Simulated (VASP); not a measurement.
```
TiTe
1.0
    0.00000     3.44101     3.44101
    3.44101     0.00000     3.44101
    3.44101     3.44101     0.00000
Ti Te
1 1
Cartesian
  0.00000   0.00000   0.00000
  1.72050   1.72050   1.72050
```

The numbers are results of PBEsol GGA, VASP's PBE PAW potentials (set 64) (plane waves; VASP 6.6.1), not measurements. Numerical set-up: 400 eV cut-off, 8×8×8 Γ-centred mesh, first-order Methfessel-Paxton smearing of 0.10 eV, potentials Ti_sv Te.

Energy and stress use the plane-wave basis of the starting cell.

### Question
The ions, cell shape and volume are relaxed. Which structure does the run end with?

### Answer

```
TiTe
1.0
    0.00000     3.08017     3.08017
    3.08017     0.00000     3.08017
    3.08017     3.08017     0.00000
Ti Te
1 1
Direct
  0.00000   0.00000   0.00000
  0.25000   0.25000   0.25000
```
Space group F-43m (216), at a tolerance of 0.03 Å.

### Question
How do energy and volume change from the first to the last step?

### Answer
The energy (σ→0) changes by -465.6 meV/atom and the volume by -28.3 %, in 14 ionic steps.

The structure was generated: TiTe was put into the zinc blende type (F-43m), which need not be its known phase. This run relaxes it without spin polarisation, so magnetic states, which could have another volume, aren't tried. Symmetry was kept, so distortions that lower it aren't found.
